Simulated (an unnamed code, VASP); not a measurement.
# Cu (generalised stacking fault on (111) of Cu) in two plane-wave programs, part 2 of 2

One calculation is typed for both programs; each brings its own data sets. How far apart do they land? Of the first pair: The cell is taken from a series of runs on this material, whose earlier steps may have relaxed, scaled, displaced or heated it; both programs get it as it stands.

VASP 6.6.1 and the unnamed code.

So far. Step 3 (VASP: single point, PBE, pair 1): The run ends at a pressure of -0.02 GPa.

## 6. VASP: single point, PBE, start cell, pair 2

Level of this step: PBE; plane waves and PAW (Cu) (VASP).

The same cell, functional, mesh and smearing now go to VASP, with its own data sets.

The input, INCAR:

```
SYSTEM = Cu
PREC = Accurate
ENCUT = 520
EDIFF = 1E-06
NELM = 120
ISMEAR = -1
SIGMA = 0.1
LREAL = .FALSE.
ALGO = Normal
GGA = PE
NBANDS = 81
LASPH = .TRUE.
LORBIT = 11
LWAVE = .FALSE.
LCHARG = .FALSE.
ISIF = 2
GGA_COMPAT = .FALSE.
KPAR = 2
```

The input, POSCAR:

```
Cu
1.0
    2.5703400000      0.0000000000      0.0000000000
   -1.2851600000      2.2259800000      0.0000000000
    1.1566500000     -0.6677900000     25.1840200000
Cu
12
Direct
    0.9404188692      0.0595650335      0.1985385971
    0.2487476507      0.7512362520      0.2818751732
    0.5570903410      0.4428935617      0.3652121464
    0.8654134973      0.1345704054      0.4485387956
    0.1737520050      0.8262318976      0.5318753718
    0.4820905129      0.5178933898      0.6152119479
    0.7904136691      0.2095702336      0.6985385971
    0.0987521769      0.9012317258      0.7818751732
    0.4070906847      0.5928932180      0.8652117494
    0.7154138410      0.2845700617      0.9485383986
    0.0237565313      0.9762273714      0.0318753717
    0.3320853128      0.6678985899      0.1152119479
```

The input, KPOINTS:

```
Automatic mesh
0
Gamma
12 12 1
0 0 0
```

Potentials, in the order of the species: Cu (PBE family, release 64).

Launch:

```console
$ mpirun -np 2 vasp_std
```

Numbers of over 12 decimals in the logs are rounded to 6 here.

Log:

```text
[... set-up lines as in an earlier step ...]
 entering main loop
       N       E                     dE             d eps       ncg     rms          rms(c)
DAV:   1     0.132727685720E+04    0.13273E+04   -0.54096E+04  6982   0.292E+03
DAV:   2     0.173167617872E+03   -0.11541E+04   -0.11168E+04  6966   0.561E+02
DAV:   3    -0.427650494228E+02   -0.21593E+03   -0.19959E+03  6998   0.270E+02
DAV:   4    -0.553107860169E+02   -0.12546E+02   -0.12261E+02  7676   0.908E+01
[...]
DAV:  20    -0.447504779175E+02    0.43637E-05   -0.21687E-05  7776   0.103E-01    0.202E-02
DAV:  21    -0.447504708543E+02    0.70631E-05   -0.23478E-05  7455   0.752E-02    0.452E-03
DAV:  22    -0.447504713589E+02   -0.50457E-06   -0.37473E-06  6350   0.191E-02
   1 F= -.44750471E+02 E0= -.44679339E+02  d E =-.142265E+00
```

From OUTCAR (step 6):

```text
  Total        0.0536225      0.1864928     -0.2104836      0.1150708     -0.0863831      0.1496210
  in kB        0.5962394      2.0736510     -2.3404096      1.2794955     -0.9605111      1.6636667
  external PRESSURE =       0.1098269 kB  Pullay stress =       0.0000000 kB

 POSITION                                       TOTAL-FORCE (eV/Angst)
 -----------------------------------------------------------------------------------
      2.57029      0.00001      5.00000         0.067306     -0.038859      0.053383
     -0.00006      1.48400      7.09875         0.002213     -0.001278      0.019182
      1.28515      0.74199      9.19751        -0.000889      0.000513     -0.003596
      2.57026      0.00002     11.29601        -0.000260      0.000150     -0.001850
     -0.00004      1.48399     13.39476         0.000354     -0.000205     -0.000055
      1.28515      0.74199     15.49351         0.000117     -0.000067     -0.000242
      2.57027      0.00002     17.59201        -0.000117      0.000067      0.000242
     -0.00004      1.48400     19.69076        -0.000354      0.000205      0.000055
      1.28515      0.74199     21.78951         0.000260     -0.000150      0.001850
      2.57027      0.00002     23.88801         0.000889     -0.000513      0.003596
     -1.15668      2.15178      0.80275        -0.002213      0.001278     -0.019182
      0.12848      1.40979      2.90150        -0.067306      0.038859     -0.053383
 -----------------------------------------------------------------------------------
    total drift:                                0.000010      0.000001     -0.001241

  FREE ENERGIE OF THE ION-ELECTRON SYSTEM (eV)
  ---------------------------------------------------
  free  energy   TOTEN  =       -44.7504713589 eV

  energy  without entropy=      -44.6082067306  energy(sigma->0) =      -44.67933904

[... 3 further parts left out ...]
[key lines of the parts left out:]
E-fermi :   7.3337
```

The run ends at a pressure of 0.01 GPa, with forces up to 0.094 eV/Å.

## 7. Comparison

What differs besides the data sets and the points named for the pairs above, as far as they apply: the data sets hold 228 valence electrons in the unnamed code (on its default PAW (the set named soft_2) files) and 132 in VASP. Total energies have different zeros and are not compared.

Forces on 8 of the 12 atoms, those with the largest forces and the largest differences (eV/Å; atoms numbered as in POSCAR):

```
atom        unnamed x, y, z           VASP x, y, z
 Cu1   0.068, -0.039, 0.053   0.067, -0.039, 0.053
 Cu2   0.002, -0.001, 0.020   0.002, -0.001, 0.019
 Cu3  -0.001, 0.001, -0.004  -0.001, 0.001, -0.004
 Cu4   0.000, 0.000, -0.003   0.000, 0.000, -0.002
 Cu5    0.000, 0.000, 0.001    0.000, 0.000, 0.000
Cu10   0.001, -0.001, 0.003   0.001, -0.001, 0.004
Cu11  -0.002, 0.001, -0.018  -0.002, 0.001, -0.019
Cu12  -0.068, 0.039, -0.054  -0.067, 0.039, -0.053
```

The forces differ by 0.5 meV/Å r.m.s., which is 2.0 % of the r.m.s. force of 0.023 eV/Å (both taken over all components).

## 8. The unnamed code: relaxation, PBE

This run makes the geometry at which the two programs are then compared.

The structure compared here is the end of the unnamed-code relaxation.

This is the run of step 5 again, met here at its other cell.

## 9. VASP: single point, PBE, relaxed atoms in a fixed cell, pair 3

The same cell, functional, mesh and smearing now go to VASP, with its own data sets.

INCAR is that of step 6.

The input, POSCAR:

```
Cu
1.0
    2.5703380000     -0.0000010000      0.0000000000
   -1.2851600000      2.2259830000      0.0000000000
    1.1566480000     -0.6677930000     25.1840200000
Cu
12
Direct
    0.9404000000      0.0596000000      0.1986700000
    0.2487200000      0.7512800000      0.2820350000
    0.5570700000      0.4429300000      0.3653100000
    0.8654200000      0.1345800000      0.4486100000
    0.1737600000      0.8262400000      0.5319150000
    0.4821000000      0.5179000000      0.6152200000
    0.7904400000      0.2095600000      0.6985300000
    0.0987800000      0.9012200000      0.7818350000
    0.4071200000      0.5928800000      0.8651400000
    0.7154700000      0.2845300000      0.9484400000
    0.0238200000      0.9761800000      0.0317150000
    0.3321400000      0.6678600000      0.1150800000
```

KPOINTS is that of step 6.

Launch:

```console
$ mpirun -np 2 vasp_std
```

Log:

```text
[... set-up lines as in an earlier step ...]
 entering main loop
       N       E                     dE             d eps       ncg     rms          rms(c)
DAV:   1     0.132692911491E+04    0.13269E+04   -0.54091E+04  6982   0.292E+03
DAV:   2     0.172949796050E+03   -0.11540E+04   -0.11167E+04  6966   0.561E+02
DAV:   3    -0.427320835440E+02   -0.21568E+03   -0.19938E+03  6990   0.270E+02
DAV:   4    -0.553102618319E+02   -0.12578E+02   -0.12293E+02  7668   0.909E+01
[...]
DAV:  20    -0.447507767353E+02    0.60831E-05   -0.20901E-05  7881   0.999E-02    0.175E-02
DAV:  21    -0.447507720846E+02    0.46507E-05   -0.19459E-05  7415   0.660E-02    0.408E-03
DAV:  22    -0.447507724162E+02   -0.33159E-06   -0.24199E-06  4849   0.170E-02
   1 F= -.44750772E+02 E0= -.44679654E+02  d E =-.142236E+00
```

From OUTCAR (step 9):

```text
  Total        0.0798189      0.2086333     -0.1881909      0.1115577     -0.0842848      0.1459851
  in kB        0.8875219      2.3198350     -2.0925322      1.2404327     -0.9371795      1.6232372
  external PRESSURE =       0.3716082 kB  Pullay stress =       0.0000000 kB

 POSITION                                       TOTAL-FORCE (eV/Angst)
 -----------------------------------------------------------------------------------
      2.57034     -0.00000      5.00331         0.065461     -0.037794      0.031629
     -0.00001      1.48400      7.10278         0.002191     -0.001265      0.009715
      1.28516      0.74200      9.19997        -0.000818      0.000472     -0.000934
      2.57035     -0.00001     11.29780        -0.000353      0.000204     -0.002094
      0.00001      1.48399     13.39576         0.000360     -0.000208      0.000025
      1.28517      0.74200     15.49371         0.000167     -0.000097      0.001013
      2.57033      0.00000     17.59179        -0.000167      0.000097     -0.001013
     -0.00001      1.48400     19.68975        -0.000360      0.000208     -0.000025
      1.28515      0.74201     21.78770         0.000353     -0.000204      0.002094
      2.57034     -0.00000     23.88553         0.000818     -0.000472      0.000934
     -1.15664      2.15178      0.79871        -0.002191      0.001265     -0.009715
      0.12851      1.40980      2.89818        -0.065461      0.037794     -0.031629
 -----------------------------------------------------------------------------------
    total drift:                                0.000013     -0.000002     -0.001179

  FREE ENERGIE OF THE ION-ELECTRON SYSTEM (eV)
  ---------------------------------------------------
  free  energy   TOTEN  =       -44.7507724162 eV

  energy  without entropy=      -44.6085365752  energy(sigma->0) =      -44.67965450

[... 1 part as in an earlier step ...]

[... 2 further parts left out ...]
[key lines of the parts left out:]
E-fermi :   7.3338
```

The run ends at a pressure of 0.04 GPa, with forces up to 0.082 eV/Å.

## 10. Comparison

What differs besides the data sets and the points named for the pairs above, as far as they apply: the data sets hold 228 valence electrons in the unnamed code (on its default PAW (the set named soft_2) files) and 132 in VASP. Total energies have different zeros and are not compared.

The forces differ by 0.59 meV/Å r.m.s.; no other quantity is compared for this pair.

## 11. Results

```yaml
r_m_s_force_difference_single_point_pbe_pair_1: 0.42 meV/Å
r_m_s_force_difference_single_point_pbe_start_cell_pair_2: 0.45 meV/Å
r_m_s_force_difference_single_point_pbe_relaxed_atoms_in_a_fixed_cell_pair_3: 0.59 meV/Å
```

In words: The r.m.s. force difference is 0.59 meV/Å (single point, PBE, relaxed atoms in a fixed cell, pair 3), within the 12 meV/Å picked in this series as the mark of a large difference. The data sets hold unlike numbers of valence electrons (228 in the unnamed code and 132 in VASP), so part of the differences may come from the potentials. 4 further pairs of this series are not shown here. Such differences can come from data sets, numerical settings and the points named under the comparisons, not from the functional's error against experiment.

[Lines on the potential files, build, host, timing and source positions are cut from VASP's logs without a mark.]

[Logs are printed without paths, hosts, clocks, repeated set-up lines and the standing remarks that a program may print on its own settings, such as how far it seeks lower states.]

[Hosts, paths, dates, database ids (printed as entryN), source tags and the programs' standing remarks are cut or masked in the printed files.]

[VASP runs that did not converge can be left out without a line of their own.]
